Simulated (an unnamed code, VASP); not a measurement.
# Cu3OF: VASP beside the unnamed code

Wanted: the spread between two codes on one cell, functional and k mesh. The two relaxations start from unlike cells of this crystal (the structure described is the unnamed code's start), so only their ends are compared.

Calculated with the unnamed code; plane waves, with VASP 6.6.1 beside it; PBE.

### 1. Set-up

The structure is cubic, space group Pm-3m (No. 221). Conventional cell: a = 3.550 Å, b = 3.550 Å, c = 3.550 Å, α = 90.00°, β = 90.00°, γ = 90.00°. Nearest to Cu lie 2 O at 1.77 Å. Nearest to F lie 12 Cu at 2.51 Å. Nearest to O lie 6 Cu at 1.77 Å. Farther neighbours and most contacts between anions are not listed.

### 2. VASP: relaxation of cell and atoms, PBE

The relaxed volume is the usual yardstick between codes: in a stiff, nearly cubic crystal its relative difference is about their pressure difference at one cell divided by the bulk modulus.

Lines of VASP's logs that name or quote its potential files are left out.

INCAR reads:

```
SYSTEM = Cu3OF
PREC = Accurate
ENCUT = 600
EDIFF = 1E-07
NELM = 200
ISMEAR = -1
SIGMA = 0.05
LREAL = .FALSE.
ALGO = Normal
GGA = PE
NBANDS = 31
ISPIN = 2
MAGMOM = 0 0 0 0 0
LASPH = .TRUE.
LMAXMIX = 4
LORBIT = 11
LWAVE = .FALSE.
LCHARG = .FALSE.
ISIF = 3
IBRION = 2
NSW = 80
EDIFFG = -0.005
GGA_COMPAT = .FALSE.
NELMIN = 4
KPAR = 2
```

POSCAR reads:

```
Cu3OF
1.0
    3.9267211875      0.0000000000      0.0000000000
    0.0000000000      3.9267211875      0.0000000000
    0.0000000000      0.0000000000      3.9267211875
Cu F O
3 1 1
Direct
    0.0000000000      0.0000000000      0.5000000000
    0.0000000000      0.5000000000      0.0000000000
    0.5000000000      0.0000000000      0.0000000000
    0.5000000000      0.5000000000      0.5000000000
    0.0000000000      0.0000000000      0.0000000000
```

KPOINTS reads:

```
Automatic mesh
0
Gamma
8 8 8
0 0 0
```

Potentials, in the order of the species: Cu, F and O (PBE family, release 64).

Run with:

```bash
$ mpirun -np 2 vasp_std
```

Numbers of over 12 decimals in the logs are rounded to 6 here.

Log:

```text
[banner, memory and clock lines left out]
running    2 mpi-ranks, on    1 nodes
 distrk:  each k-point on    1 cores,    2 groups
 distr:  one band on    1 cores,    1 groups

 POSCAR found type information on POSCAR CuF O
 POSCAR found :  3 types and       5 ions
 LDA part: xc-table for (Slater+PW92), standard interpolation
 POSCAR, INCAR and KPOINTS ok, starting setup
 FFT: planning ... GRIDC
 FFT: planning ... GRID_SOFT
 FFT: planning ... GRID
 WAVECAR not read
 entering main loop
       N       E                     dE             d eps       ncg     rms          rms(c)
DAV:   1     0.460988897296E+03    0.46099E+03   -0.23165E+04  4404   0.261E+03
DAV:   2     0.488990875044E+02   -0.41209E+03   -0.38339E+03  4438   0.466E+02
DAV:   3    -0.209654178499E+02   -0.69865E+02   -0.65155E+02  5568   0.209E+02
DAV:   4    -0.241131633905E+02   -0.31477E+01   -0.31221E+01  5668   0.513E+01
DAV:   5    -0.241493359823E+02   -0.36173E-01   -0.36169E-01  5811   0.536E+00    0.142E+01
DAV:   6    -0.224304003650E+02    0.17189E+01   -0.31459E+01  5547   0.108E+02    0.115E+01
DAV:   7    -0.200594443842E+02    0.23710E+01   -0.10689E+01  5510   0.835E+01    0.259E+00
DAV:   8    -0.201076327895E+02   -0.48188E-01   -0.13430E+00  5315   0.802E+00    0.124E+00
DAV:   9    -0.200859977261E+02    0.21635E-01   -0.12661E-01  5840   0.482E+00    0.821E-01
DAV:  10    -0.200823181122E+02    0.36796E-02   -0.26092E-02  4996   0.128E+00    0.730E-01
DAV:  11    -0.200753305284E+02    0.69876E-02   -0.44295E-02  6111   0.195E+00    0.332E-01
DAV:  12    -0.200747926608E+02    0.53787E-03   -0.61379E-03  6303   0.115E+00    0.226E-01
DAV:  13    -0.200742099274E+02    0.58273E-03   -0.26441E-03  6196   0.425E-01    0.856E-03
DAV:  14    -0.200742368175E+02   -0.26890E-04   -0.20651E-04  4812   0.111E-01    0.267E-02
DAV:  15    -0.200742317330E+02    0.50845E-05   -0.51176E-06  5629   0.293E-02    0.192E-02
DAV:  16    -0.200742276639E+02    0.40691E-05   -0.15140E-05  6091   0.330E-02    0.306E-03
DAV:  17    -0.200742277414E+02   -0.77404E-07   -0.12858E-06  5678   0.975E-03    0.164E-03
DAV:  18    -0.200742277263E+02    0.15019E-07   -0.32291E-08  2530   0.228E-03
   1 F= -.20074228E+02 E0= -.20072468E+02  d E =-.200742E+02  mag=     0.0000
 curvature:   0.00 expect dE= 0.000E+00 dE for cont linesearch  0.000E+00
 trial: gam= 0.00000 g(F)=  0.000E+00 g(S)=  0.525E-03 ort = 0.000E+00 (trialstep = 0.100E+01)
 search vector abs. value=  0.525E-03
 bond charge predicted
       N       E                     dE             d eps       ncg     rms          rms(c)
DAV:   1    -0.200867783691E+02   -0.12551E-01   -0.19534E-01  5358   0.713E+00    0.901E-01
DAV:   2    -0.200781122620E+02    0.86661E-02   -0.96712E-02  5420   0.579E+00    0.361E-01
DAV:   3    -0.200748725360E+02    0.32397E-02   -0.19320E-02  5397   0.308E+00    0.173E-01
DAV:   4    -0.200745327663E+02    0.33977E-03   -0.55537E-04  6379   0.476E-01    0.852E-02
DAV:   5    -0.200744125072E+02    0.12026E-03   -0.14645E-04  6933   0.195E-01    0.304E-02
DAV:   6    -0.200743980485E+02    0.14459E-04   -0.24214E-05  6163   0.407E-02    0.892E-03
DAV:   7    -0.200743970992E+02    0.94931E-06   -0.29494E-06  6149   0.246E-02    0.287E-03
DAV:   8    -0.200743972544E+02   -0.15524E-06   -0.77488E-07  5406   0.675E-03    0.122E-03
DAV:   9    -0.200743973498E+02   -0.95305E-07   -0.30925E-08  2387   0.355E-03
   2 F= -.20074397E+02 E0= -.20072563E+02  d E =-.169623E-03  mag=    -0.0000
 trial-energy change:   -0.000170  1 .order   -0.000193   -0.000525    0.000140
 step:   0.7509(harm=  0.7897)  dis= 0.00000  next Energy=   -20.074415 (dE=-0.187E-03)
 bond charge predicted
       N       E                     dE             d eps       ncg     rms          rms(c)
DAV:   1    -0.200751794528E+02   -0.78220E-03   -0.12088E-02  5358   0.177E+00    0.226E-01
DAV:   2    -0.200746519836E+02    0.52747E-03   -0.61015E-03  5420   0.146E+00    0.921E-02
DAV:   3    -0.200744399742E+02    0.21201E-03   -0.12415E-03  5390   0.787E-01    0.427E-02
DAV:   4    -0.200744195676E+02    0.20407E-04   -0.34800E-05  6390   0.115E-01    0.212E-02
DAV:   5    -0.200744121056E+02    0.74620E-05   -0.94306E-06  6900   0.481E-02    0.788E-03
DAV:   6    -0.200744110681E+02    0.10374E-05   -0.14903E-06  6122   0.102E-02    0.218E-03
DAV:   7    -0.200744109799E+02    0.88215E-07   -0.84040E-08  3158   0.595E-03
   3 F= -.20074411E+02 E0= -.20072595E+02  d E =-.183254E-03  mag=     0.0000
 curvature:  -0.38 expect dE=-0.908E-07 dE for cont linesearch -0.908E-07
 trial: gam= 0.00000 g(F)=  0.268E-66 g(S)=  0.238E-06 ort =-0.112E-04 (trialstep = 0.950E+00)
 search vector abs. value=  0.238E-06
 reached required accuracy - stopping structural energy minimisation
```

Parts of OUTCAR (step 2):

```text
ion  position               nearest neighbor table
   1  0.000  0.000  0.500-   5 1.96   5 1.96   2 2.78   2 2.78   3 2.78   3 2.78   2 2.78   2 2.78
                             3 2.78   3 2.78
   2  0.000  0.500  0.000-   5 1.96   5 1.96   1 2.78   1 2.78   1 2.78   3 2.78   3 2.78   1 2.78
                             3 2.78   3 2.78
   3  0.500  0.000  0.000-   5 1.96   5 1.96   1 2.78   1 2.78   2 2.78   1 2.78   2 2.78   2 2.78
                             1 2.78   2 2.78
   4  0.500  0.500  0.500-
   5  0.000  0.000  0.000-   1 1.96   2 1.96   3 1.96   1 1.96   2 1.96   3 1.96

  LATTYP: Found a simple cubic cell.
 ALAT       =     3.9267211875

 Subroutine GETGRP returns: Found 48 space group operations
 (whereof 48 operations were pure point group operations)

The static configuration has the point symmetry O_h .

 Found     35 irreducible k-points:

   k-points           NKPTS =     35   k-points in BZ     NKDIM =     35   number of bands    NBANDS=     31

   dimension x,y,z NGX =    32 NGY =   32 NGZ =   32
   dimension x,y,z NGXF=    64 NGYF=   64 NGZF=   64

   ENCUT  =  600.0 eV  44.10 Ry    6.64 a.u.   7.84  7.84  7.84*2*pi/ulx,y,z

   NELECT =      46.0000    total number of electrons

 k-points in reciprocal lattice and weights: Automatic mesh
   0.00000000  0.00000000  0.00000000       0.002
   0.12500000  0.00000000  0.00000000       0.012
   0.25000000  0.00000000  0.00000000       0.012
   0.37500000  0.00000000  0.00000000       0.012
   0.50000000  0.00000000  0.00000000       0.006
   0.12500000  0.12500000  0.00000000       0.023
   0.25000000  0.12500000  0.00000000       0.047
   0.37500000  0.12500000  0.00000000       0.047
   0.50000000  0.12500000  0.00000000       0.023
[...]
0.50000000  0.50000000  0.37500000       0.012
   0.50000000  0.50000000  0.50000000       0.002

 average (electrostatic) potential at core
       1 -65.9207       2 -65.9207       3 -65.9207       4 -74.1321       5 -73.1485

 E-fermi :   4.5479

 spin component 1
 k-point     1 :       0.0000    0.0000    0.0000
  band No.  band energies     occupation
    ...
     20       3.4512      1.00000
     21       3.4512      1.00000
     22       3.4512      1.00000
     23       3.4753      1.00000
     24       4.4104      0.93993
     25       9.6936      0.00000
     26       9.6936      0.00000
     27      11.9224      0.00000
     28      11.9224      0.00000
     29      11.9224      0.00000
    ...

 k-point     2 :       0.1250    0.0000    0.0000
  band No.  band energies     occupation
    ...
     19       3.0153      1.00000
     20       3.4287      1.00000
     21       3.4287      1.00000
     22       3.4410      1.00000
     23       3.4512      1.00000
     24       4.5791      0.34892
     25       9.2734      0.00000
     26       9.7827      0.00000
     27      11.9638      0.00000
     28      11.9638      0.00000
    ...

 k-point     3 :       0.2500    0.0000    0.0000
  band No.  band energies     occupation
    ...
     19       3.2175      1.00000
     20       3.3423      1.00000
     21       3.3636      1.00000
     22       3.3636      1.00000
     23       3.4514      1.00000
     24       5.0617      0.00003
     25       8.5081      0.00000
     26      10.0599      0.00000
     27      12.1039      0.00000
     28      12.1039      0.00000
    ...

 k-point     4 :       0.3750    0.0000    0.0000
  band No.  band energies     occupation
    ...
     19       3.2044      1.00000
     20       3.2708      1.00000
     21       3.2708      1.00000
     22       3.3049      1.00000
     23       3.4515      1.00000
     24       5.6198      0.00000
     25       7.8286      0.00000
     26      10.5377      0.00000
     27      12.3818      0.00000
     28      12.3818      0.00000
    ...

 k-point     5 :       0.5000    0.0000    0.0000
  band No.  band energies     occupation
    ...
     19       3.2142      1.00000
     20       3.2180      1.00000
     21       3.2180      1.00000
     22       3.3262      1.00000
     23       3.4516      1.00000
     24       5.8912      0.00000
     25       7.5230      0.00000
     26      10.9867      0.00000
     27      11.9257      0.00000
     28      12.7134      0.00000
    ...

 k-point     6 :       0.1250    0.1250    0.0000
  band No.  band energies     occupation
    ...
     19       3.0563      1.00000
     20       3.3831      1.00000
     21       3.4045      1.00000
     22       3.4531      1.00000
     23       3.4825      1.00000
     24       4.7422      0.02012
     25       9.2700      0.00000
     26       9.4838      0.00000
     27      11.8766      0.00000
     28      12.0009      0.00000
    ...

  Total       -0.0028678     -0.0028678     -0.0028678     -0.0000000     -0.0000000     -0.0000000
  in kB       -0.0756664     -0.0756664     -0.0756664     -0.0000000     -0.0000000     -0.0000000
  external PRESSURE =      -0.0756664 kB  Pullay stress =       0.0000000 kB

  energy-cutoff  :      600.00
  volume of cell :       60.72
      direct lattice vectors                 reciprocal lattice vectors
     3.930552659  0.000000000  0.000000000     0.254417149  0.000000000  0.000000000
    -0.000000000  3.930552659  0.000000000     0.000000000  0.254417149 -0.000000000
    -0.000000000  0.000000000  3.930552659    -0.000000000 -0.000000000  0.254417149

 POSITION                                       TOTAL-FORCE (eV/Angst)
 -----------------------------------------------------------------------------------
     -0.00000      0.00000      1.96528         0.000000      0.000000      0.000000
     -0.00000      1.96528      0.00000         0.000000     -0.000000      0.000000
      1.96528      0.00000      0.00000         0.000000     -0.000000      0.000000
      1.96528      1.96528      1.96528        -0.000000      0.000000      0.000000
      0.00000      0.00000      0.00000         0.000000     -0.000000      0.000000
 -----------------------------------------------------------------------------------
    total drift:                                0.000000      0.000000     -0.000000

  FREE ENERGIE OF THE ION-ELECTRON SYSTEM (eV)
  ---------------------------------------------------
  free  energy   TOTEN  =       -20.0744109799 eV

  energy  without entropy=      -20.0707791119  energy(sigma->0) =      -20.07259505

 reached required accuracy - stopping structural energy minimisation

 total charge
# of ion       s       p       d       tot
------------------------------------------
    1        0.314   0.243   9.317   9.874
    2        0.314   0.243   9.317   9.874
    3        0.314   0.243   9.317   9.874
    4        1.748   4.242   0.000   5.990
    5        1.527   3.475   0.000   5.001
--------------------------------------------------
tot          4.216   8.447  27.952  40.615

 magnetization (x)
# of ion       s       p       d       tot
------------------------------------------
    1       -0.000   0.000   0.000   0.000
    2       -0.000   0.000   0.000   0.000
    3       -0.000   0.000   0.000   0.000
    4       -0.000   0.000   0.000   0.000
    5       -0.000  -0.000   0.000  -0.000
--------------------------------------------------
tot         -0.000  -0.000   0.000  -0.000

[... 1 further part left out ...]
```

This run allows spin, but its moments start at zero, where symmetry between the spins tends to hold them, although Cu can carry a moment. Oxides and halides of Cu are often magnetic insulators, and a metal at this level, without U or exact exchange, may be an artefact. The run keeps the 48 symmetry operations of its start, so it cannot find a distortion of lower symmetry.

(Continued in part 2 of 2.)

[Lines on the potential files, build, host, timing and source positions are cut from VASP's logs without a mark.]

[Logs are printed without paths, hosts, clocks, repeated set-up lines and the standing remarks that a program may print on its own settings, such as how far it seeks lower states.]

[Hosts, paths, dates, database ids (printed as entryN), source tags and the programs' standing remarks are cut or masked in the printed files.]

[VASP runs that did not converge can be left out without a line of their own.]
